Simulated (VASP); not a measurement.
# Cu3Re (Pm-3m) in VASP: notebook

The runs below take Cu3Re through relaxation of volume and atoms at fixed shape, single point, with PBEsol.

Everything below comes from runs of VASP 6.6.1. Logs are shortened: lines on timing, memory, paths and dates and some standing lists are left out, and cuts for length are marked.

## 1. The cell of the first run

The structure is cubic, space group Pm-3m (No. 221). The conventional cell has a = 3.688 Å, b = 3.688 Å, c = 3.688 Å, α = 90.00°, β = 90.00°, γ = 90.00°. Re (site symmetry m-3m) has 12 Cu at 2.61 Å within 3.4 Å. Within 3.4 Å of Cu (site symmetry 4/mmm) lie 4 Re at 2.61 Å and 8 Cu at 2.61 Å.

## 2. Relaxation of volume and atoms at fixed shape, PBEsol

Input file INCAR:

```
PREC = Accurate ; ENCUT = 600
EDIFF = 1E-7 ; ISMEAR = -1
SIGMA = 0.05 ; LREAL = False
LASPH = True ; NELM = 120
ALGO = Normal ; ISIF = 8
LWAVE = False ; LCHARG = False
GGA = PS ; IBRION = 2
NSW = 80 ; EDIFFG = -0.03
GGA_COMPAT = False ; NELMIN = 4
```

Input file KPOINTS:

```
Automatic mesh
0
Gamma
  6 6 6
```

Input file POSCAR:

```
Cu3Re
1.0
    3.6875000000      0.0000000000      0.0000000000
    0.0000000000      3.6875000000      0.0000000000
    0.0000000000      0.0000000000      3.6875000000
Re Cu
1 3
Direct
    0.0000000000      0.0000000000      0.0000000000
    0.0000000000      0.5000000000      0.5000000000
    0.5000000000      0.0000000000      0.5000000000
    0.5000000000      0.5000000000      0.0000000000
```

Potentials or basis: VASP PAW PBE potentials, release 64 (Re, Cu).

Command:

```bash
> cat potpaw_PBE.64/Re/POTCAR potpaw_PBE.64/Cu/POTCAR > POTCAR
> mpirun -np 1 vasp_std > vasp.out
```

OUTCAR:

```text
PREC = Accurate
   ENCUT = 600
   EDIFF = 1E-7
   ISMEAR = -1
   LREAL = False
   LASPH = True
   NELM = 120
   ISIF = 8
   GGA = PS
   IBRION = 2
   NSW = 80
   EDIFFG = -0.03
   NELMIN = 4

 ion  position               nearest neighbor table
   1  0.000  0.000  0.000-   2 2.61   3 2.61   4 2.61   2 2.61   3 2.61   2 2.61   4 2.61   2 2.61
                             3 2.61   4 2.61   3 2.61   4 2.61
   2  0.000  0.500  0.500-   1 2.61   3 2.61   4 2.61   1 2.61   4 2.61   1 2.61   3 2.61   1 2.61
                             3 2.61   4 2.61   4 2.61   3 2.61
   3  0.500  0.000  0.500-   1 2.61   2 2.61   4 2.61   1 2.61   4 2.61   2 2.61   4 2.61   4 2.61
                             1 2.61   2 2.61   1 2.61   2 2.61
   4  0.500  0.500  0.000-   1 2.61   2 2.61   3 2.61   2 2.61   3 2.61   1 2.61   3 2.61   3 2.61
                             1 2.61   2 2.61   2 2.61   1 2.61

  LATTYP: Found a simple cubic cell.
 ALAT       =     3.6875000000

  Lattice vectors:

 A1 = (   3.6875000000,   0.0000000000,   0.0000000000)
 A2 = (   0.0000000000,   3.6875000000,   0.0000000000)
 A3 = (   0.0000000000,   0.0000000000,   3.6875000000)

Analysis of symmetry for initial positions (statically):
=====================================================================
 Subroutine PRICEL returns:
 Original cell was already a primitive cell.

 Routine SETGRP: Setting up the symmetry group for a
 simple cubic supercell.

 Subroutine GETGRP returns: Found 48 space group operations
 (whereof 48 operations were pure point group operations)
 out of a pool of 48 trial point group operations.

The static configuration has the point symmetry O_h .

Analysis of symmetry for dynamics (positions and initial velocities):
=====================================================================
 Subroutine PRICEL returns:
 Original cell was already a primitive cell.

 Routine SETGRP: Setting up the symmetry group for a
 simple cubic supercell.

 Subroutine GETGRP returns: Found 48 space group operations
 (whereof 48 operations were pure point group operations)
 out of a pool of 48 trial point group operations.

The dynamic configuration has the point symmetry O_h .

 Subroutine INISYM returns: Found 48 space group operations
 (whereof 48 operations are pure point group operations),
 and found     1 'primitive' translations

----------------------------------------------------------------------------------------

                                     Primitive cell

  volume of cell :      50.1414

  direct lattice vectors                    reciprocal lattice vectors
     3.687500000  0.000000000  0.000000000     0.271186441  0.000000000  0.000000000
     0.000000000  3.687500000  0.000000000     0.000000000  0.271186441  0.000000000
     0.000000000  0.000000000  3.687500000     0.000000000  0.000000000  0.271186441

  length of vectors
     3.687500000  3.687500000  3.687500000     0.271186441  0.271186441  0.271186441

  position of ions in fractional coordinates (direct lattice)
     0.000000000  0.000000000  0.000000000
     0.000000000  0.500000000  0.500000000
     0.500000000  0.000000000  0.500000000
     0.500000000  0.500000000  0.000000000

  ion indices of the primitive-cell ions
   primitive index   ion index
                 1           1
                 2           2
                 3           3
                 4           4

----------------------------------------------------------------------------------------

 KPOINTS: Automatic mesh

Automatic generation of k-mesh.
 Grid dimensions read from file:
 generate k-points for:    6    6    6

 Generating k-lattice:

  Cartesian coordinates                     Fractional coordinates (reciprocal lattice)
     0.045197740  0.000000000  0.000000000     0.166666667  0.000000000  0.000000000
     0.000000000  0.045197740  0.000000000     0.000000000  0.166666667  0.000000000
     0.000000000  0.000000000  0.045197740     0.000000000  0.000000000  0.166666667

  Length of vectors
     0.045197740  0.045197740  0.045197740

  Shift w.r.t. Gamma in fractional coordinates (k-lattice)
     0.000000000  0.000000000  0.000000000

 Subroutine IBZKPT returns following result:
 ===========================================

 Found     20 irreducible k-points:

 Following reciprocal coordinates:
            Coordinates               Weight
  0.000000  0.000000  0.000000      1.000000
  0.166667  0.000000  0.000000      6.000000
  0.333333  0.000000  0.000000      6.000000
  0.500000  0.000000  0.000000      3.000000
  0.166667  0.166667  0.000000     12.000000
  0.333333  0.166667  0.000000     24.000000
[... 12 lines left out ...]
  0.500000  0.500000  0.333333      6.000000
  0.500000  0.500000  0.500000      1.000000
   k-points           NKPTS =     20   k-points in BZ     NKDIM =     20   number of bands    NBANDS=     24
   number of dos      NEDOS =    301   number of ions     NIONS =      4
   total plane-waves  NPLWV =  27000
   dimension x,y,z NGX =    30 NGY =   30 NGZ =   30
   dimension x,y,z NGXF=    60 NGYF=   60 NGZF=   60
   ions per type =               1   3
   NGX,Y,Z   is equivalent  to a cutoff of  13.53, 13.53, 13.53 a.u.
   NGXF,Y,Z  is equivalent  to a cutoff of  27.05, 27.05, 27.05 a.u.
 SYSTEM =  unknown system
   PREC   = accura    normal or accurate (medium, high low for compatibility)
   ISTART =      0    job   : 0-new  1-cont  2-samecut
   ICHARG =      2    charge: 1-file 2-atom 10-const
   ISPIN  =      1    spin polarized calculation?
   LNONCOLLINEAR =      F non collinear calculations
   LSORBIT =      F    spin-orbit coupling
   LASPH  =      T    aspherical Exc in radial PAW
   ENCUT  =  600.0 eV  44.10 Ry    6.64 a.u.   7.36  7.36  7.36*2*pi/ulx,y,z
   NELM   =    120;   NELMIN=  4; NELMDL= -5     # of ELM steps
   EDIFF  = 0.1E-06   stopping-criterion for ELM
   LREAL  =      F    real-space projection
   EDIFFG = -.3E-01   stopping-criterion for IOM
   NSW    =     80    number of steps for IOM
   IBRION =      2    ionic relax: 0-MD 1-quasi-New 2-CG
   NFREE  =      1    steps in history (QN), initial steepest desc. (CG)
   ISIF   =      8    stress and relaxation
   ISYM   =      2    0-nonsym 1-usesym 2-fastsym
   POTIM  = 0.5000    time-step for ionic-motion
   TEBEG  =    0.0;   TEEND  =   0.0 temperature during run
   PSTRESS=    0.0 pullay stress
   NELECT =      40.0000    total number of electrons
   NUPDOWN=      -1.0000    fix difference up-down
   EMIN   =  10.00;   EMAX   =-10.00  energy-range for DOS
   EFERMI =   0.00;   METHOD = LEGACY
   ISMEAR =    -1;   SIGMA  =   0.05  broadening in eV -4-tet -1-fermi 0-gaus
   EFERMI_NEDOS =   21; number of points for ismear=-14 and -15
   IALGO  =     38    algorithm
   IMIX   =      4    mixing-type and parameters
     AMIX     =   0.40;   BMIX     =  1.00
     AMIX_MAG =   1.60;   BMIX_MAG =  1.00
  volume/ion in A,a.u.               =      12.54        84.59
  Fermi-wavevector in a.u.,A,eV,Ry     =   1.518318  2.869205 31.365377  2.305290
  Thomas-Fermi vector in A             =   2.627455
   LORBIT       =      0    0 simple, 1 ext, 2 COOP (PROOUT), +10 PAW based schemes
   GGA     = PS    functional components
   LHFCALC =     F    Hartree Fock is set to
   AEXX    =    0.0000 exact exchange contribution
   IVDW    =     0    specifies the selected vdW correction
   LEPSILON=     F    determine dielectric tensor
   LRPA    =     F    only Hartree local field effects (RPA)
 conjugate gradient relaxation of ions
 non-spin polarized calculation
  energy-cutoff  :      600.00
  volume of cell :       50.14
 maximum number of plane-waves:      1743
 NGX is ok and might be reduce to    30
   NGX = 15   NGY = 15   NGZ = 15

--------------------------------------- Ionic step        1  -------------------------------------------

 number of electron      40.0000033 magnetization

 Free energy of the ion-electron system (eV)
  ---------------------------------------------------
  ext. energy  EPLUGINS =         0.00000000
  ---------------------------------------------------
  free energy    TOTEN  =       -24.24543214 eV

  energy without entropy =      -24.19950370  energy(sigma->0) =      -24.22246792

------------------------ aborting loop because EDIFF is reached ----------------------------------------

  FORCE on cell =-STRESS in cart. coord.  units (eV):
  Direction    XX          YY          ZZ          XY          YZ          ZX
  --------------------------------------------------------------------------------------
  -------------------------------------------------------------------------------------
  Total       -1.2731892     -1.2731892     -1.2731892     -0.0000000      0.0000000     -0.0000000
  in kB      -40.6824818    -40.6824818    -40.6824818     -0.0000000      0.0000000     -0.0000000
  external PRESSURE =     -40.6824818 kB  Pullay stress =       0.0000000 kB

 VOLUME and BASIS-vectors are now :
 -----------------------------------------------------------------------------
  energy-cutoff  :      600.00
  volume of cell :       50.14
      direct lattice vectors                 reciprocal lattice vectors
     3.687500000  0.000000000  0.000000000     0.271186441  0.000000000  0.000000000
     0.000000000  3.687500000  0.000000000     0.000000000  0.271186441  0.000000000
     0.000000000  0.000000000  3.687500000     0.000000000  0.000000000  0.271186441
[... 39 lines left out ...]
 POSITION                                       TOTAL-FORCE (eV/Angst)
 -----------------------------------------------------------------------------------
      0.00000      0.00000      0.00000         0.000000      0.000000      0.000000
      0.00000      1.81544      1.81544         0.000000      0.000000      0.000000
      1.81544      0.00000      1.81544         0.000000      0.000000      0.000000
      1.81544      1.81544      0.00000         0.000000      0.000000      0.000000
 -----------------------------------------------------------------------------------
    total drift:                                0.000000      0.000000     -0.000000

  FREE ENERGIE OF THE ION-ELECTRON SYSTEM (eV)
  ---------------------------------------------------
  free  energy   TOTEN  =       -24.2323981221 eV

  energy  without entropy=      -24.1867467741  energy(sigma->0) =      -24.20957245

--------------------------------------- Ionic step        3  -------------------------------------------

 number of electron      39.9999996 magnetization

 Free energy of the ion-electron system (eV)
  ---------------------------------------------------
  ext. energy  EPLUGINS =         0.00000000
  ---------------------------------------------------
  free energy    TOTEN  =       -24.25771642 eV

  energy without entropy =      -24.21185925  energy(sigma->0) =      -24.23478783

 E-fermi :   7.3637     XC(G=0): -13.3183

 val. band max:        7.3596071455   @ k =   0.5000   0.5000   0.3333
 cond. band min:       7.4152605570   @ k =   0.1667   0.1667   0.0000
 fundamental gap:      0.0556534116
 Fermi energy:         7.3636819687

 k-point     1 :       0.0000    0.0000    0.0000
  band No.  band energies     occupation
      1      -1.9762      2.00000
      2       1.9359      2.00000
      3       1.9359      2.00000
      4       2.8374      2.00000
      5       2.8374      2.00000
      6       2.8374      2.00000
[... 16 lines left out ...]
     23       9.4615      0.00000
     24       9.4615      0.00000
[... 533 lines left out ...]
 POSITION                                       TOTAL-FORCE (eV/Angst)
 -----------------------------------------------------------------------------------
      0.00000      0.00000      0.00000         0.000000      0.000000      0.000000
      0.00000      1.83204      1.83204         0.000000      0.000000      0.000000
      1.83204      0.00000      1.83204         0.000000      0.000000      0.000000
      1.83204      1.83204      0.00000         0.000000      0.000000      0.000000
 -----------------------------------------------------------------------------------
    total drift:                                0.000000      0.000000     -0.000000

  FREE ENERGIE OF THE ION-ELECTRON SYSTEM (eV)
  ---------------------------------------------------
  free  energy   TOTEN  =       -24.2577164193 eV

  energy  without entropy=      -24.2118592505  energy(sigma->0) =      -24.23478783

 reached required accuracy - stopping structural energy minimisation
```

Run time: 78 s. Hardware: 1 thread of Intel Xeon (Emerald Rapids), shared host; peak memory 0.19 GiB.

Results:

```
Free energy                           : -24.2577 eV
Relaxed volume                        : 12.30 Å³/atom
Relaxed cell                          : a = 3.664 Å, b = 3.664 Å, c = 3.664 Å, α = 90.00°, β = 90.00°, γ = 90.00°
Space group after relaxing (to 0.1 Å) : Pm-3m (No. 221)
Energy gained by relaxing             : 3.1 meV/atom
Ionic steps                           : 3
Pressure after relaxing               : 0.0 GPa
Band gap on the k mesh                : zero (bands 20 and 21 overlap by 1.90 eV)
```

The path:
| step | energy change (eV) | largest force (eV/Å) | pressure (GPa) | volume (Å³) |
| --- | --- | --- | --- | --- |
| 1 | 0.0000 | 0.0000 | -4.07 | 50.14 |
| 2 | 0.0130 | 0.0000 | 6.30 | 47.87 |
| 3 | -0.0123 | 0.0000 | -0.05 | 49.19 |

Final structure:
```yaml
crystal:
  lattice:
    - [3.66409, 0.00000, 0.00000]
    - [0.00000, 3.66409, 0.00000]
    - [0.00000, 0.00000, 3.66409]
  atoms:
    - { symbol: Re, position: [0.00000, 0.00000, 0.00000] }
    - { symbol: Cu, position: [0.00000, 0.50000, 0.50000] }
    - { symbol: Cu, position: [0.50000, 0.00000, 0.50000] }
    - { symbol: Cu, position: [0.50000, 0.50000, 0.00000] }
```

Levels at points of the mesh, in eV from the Fermi level:
| k point | band 17 | band 18 | band 19 | band 20 | band 21 | band 22 | band 23 | band 24 |
| --- | --- | --- | --- | --- | --- | --- | --- | --- |
| (0.00, 0.00, 0.00) | 0.33 | 0.33 | 1.73 | 1.73 | 1.73 | 2.10 | 2.10 | 2.10 |
| (0.50, 0.00, 0.00) | -1.37 | -0.84 | -0.84 | -0.25 | 0.67 | 1.60 | 7.13 | 7.13 |
| (0.50, 0.50, 0.00) | -2.04 | -0.32 | -0.32 | -0.07 | -0.07 | 0.65 | 2.47 | 3.71 |
| (0.50, 0.50, 0.50) | -0.16 | -0.16 | -0.16 | -0.11 | -0.11 | -0.11 | 1.51 | 1.51 |

Caveat: the PAW data sets were made with another functional, which shifts forces and pressure a little; spin-orbit coupling is left out, which moves the levels of the heavy elements.

## 3. Single point, PBEsol

This run uses another cell than the first one, of 12.26 Å³/atom.

Input file INCAR:

```
SYSTEM = Cu3Re
ALGO = Normal
EDIFF = 1E-6
ENCUT = 600
GGA = PS
GGA_COMPAT = .False.
ISIF = 2
ISMEAR = -1
LASPH = .True.
LCHARG = .False.
LREAL = .False.
LWAVE = .False.
NBANDS = 28
NELM = 120
PREC = Accurate
SIGMA = 0.05
```

Input file KPOINTS:

```
k-points
0
Gamma
  6 6 6
  0 0 0
```

Input file POSCAR:

```
Cu3Re
1.0
    3.6606563258      0.0000000000      0.0000000000
    0.0000000000      3.6606563258      0.0000000000
    0.0000000000      0.0000000000      3.6606563258
Re Cu
1 3
Direct
    0.0000000000      0.0000000000      0.0000000000
    0.0000000000      0.5000000000      0.5000000000
    0.5000000000      0.0000000000      0.5000000000
    0.5000000000      0.5000000000      0.0000000000
```

Potentials or basis: VASP PAW PBE potentials, release 64 (Re, Cu).

Command:

```bash
> cat potpaw_PBE.64/Re/POTCAR potpaw_PBE.64/Cu/POTCAR > POTCAR
> mpirun -np 1 vasp_std > vasp.out
```

OUTCAR:

```text
SYSTEM = Cu3Re
   EDIFF = 1E-6
   ENCUT = 600
   GGA = PS
   ISIF = 2
   ISMEAR = -1
   LASPH = .True.
   LREAL = .False.
   NELM = 120
   PREC = Accurate

 ion  position               nearest neighbor table
   1  0.000  0.000  0.000-   2 2.59   3 2.59   4 2.59   2 2.59   3 2.59   2 2.59   4 2.59   2 2.59
                             3 2.59   4 2.59   3 2.59   4 2.59
   2  0.000  0.500  0.500-   1 2.59   3 2.59   4 2.59   1 2.59   4 2.59   1 2.59   3 2.59   1 2.59
                             3 2.59   4 2.59   4 2.59   3 2.59
   3  0.500  0.000  0.500-   1 2.59   2 2.59   4 2.59   1 2.59   4 2.59   2 2.59   4 2.59   4 2.59
                             1 2.59   2 2.59   1 2.59   2 2.59
   4  0.500  0.500  0.000-   1 2.59   2 2.59   3 2.59   2 2.59   3 2.59   1 2.59   3 2.59   3 2.59
                             1 2.59   2 2.59   2 2.59   1 2.59

  LATTYP: Found a simple cubic cell.
 ALAT       =     3.6606563258

  Lattice vectors:

 A1 = (   3.6606563258,   0.0000000000,   0.0000000000)
 A2 = (   0.0000000000,   3.6606563258,   0.0000000000)
 A3 = (   0.0000000000,   0.0000000000,   3.6606563258)

Analysis of symmetry for initial positions (statically):
[... 172 lines left out ...]
 E-fermi :   7.3993     XC(G=0): -13.3347

 val. band max:        7.3941067974   @ k =   0.5000   0.5000   0.3333
 cond. band min:       7.4513520570   @ k =   0.1667   0.1667   0.0000
 fundamental gap:      0.0572452596
 Fermi energy:         7.3993423783

 k-point     1 :       0.0000    0.0000    0.0000
  band No.  band energies     occupation
      1      -1.9619      2.00000
      2       1.9508      2.00000
      3       1.9508      2.00000
      4       2.8557      2.00000
      5       2.8557      2.00000
      6       2.8557      2.00000
[... 609 lines left out ...]
     27      14.8741      0.00000
     28      14.8741      0.00000

------------------------ aborting loop because EDIFF is reached ----------------------------------------

  FORCE on cell =-STRESS in cart. coord.  units (eV):
  Direction    XX          YY          ZZ          XY          YZ          ZX
  --------------------------------------------------------------------------------------
  -------------------------------------------------------------------------------------
  Total        0.2163466      0.2163466      0.2163466      0.0000000     -0.0000000      0.0000000
  in kB        7.0661657      7.0661657      7.0661657      0.0000000     -0.0000000      0.0000000
  external PRESSURE =       7.0661657 kB  Pullay stress =       0.0000000 kB

 VOLUME and BASIS-vectors are now :
 -----------------------------------------------------------------------------
  energy-cutoff  :      600.00
  volume of cell :       49.05
      direct lattice vectors                 reciprocal lattice vectors
     3.660656326  0.000000000  0.000000000     0.273175057  0.000000000  0.000000000
     0.000000000  3.660656326  0.000000000     0.000000000  0.273175057  0.000000000
     0.000000000  0.000000000  3.660656326     0.000000000  0.000000000  0.273175057

 POSITION                                       TOTAL-FORCE (eV/Angst)
 -----------------------------------------------------------------------------------
      0.00000      0.00000      0.00000         0.000000      0.000000      0.000000
      0.00000      1.83033      1.83033         0.000000      0.000000      0.000000
      1.83033      0.00000      1.83033         0.000000      0.000000      0.000000
      1.83033      1.83033      0.00000         0.000000      0.000000      0.000000
 -----------------------------------------------------------------------------------
    total drift:                                0.000000      0.000000     -0.000000

  FREE ENERGIE OF THE ION-ELECTRON SYSTEM (eV)
  ---------------------------------------------------
  free  energy   TOTEN  =       -24.2571935293 eV

  energy  without entropy=      -24.2113571202  energy(sigma->0) =      -24.23427532
```

Run time: 36 s. Hardware: 1 thread of Intel Xeon 8481C, shared host; peak memory 0.19 GiB.

What came out:

```
Free energy            : -24.2572 eV
Pressure               : 0.7 GPa
Band gap on the k mesh : zero (bands 20 and 21 overlap by 1.91 eV)
```

Caveat: the PAW data sets were made with another functional, which shifts forces and pressure a little; spin-orbit coupling is left out, which moves the levels of the heavy elements.

The gap in the log of VASP goes by the Fermi energy; the results here count the filled bands.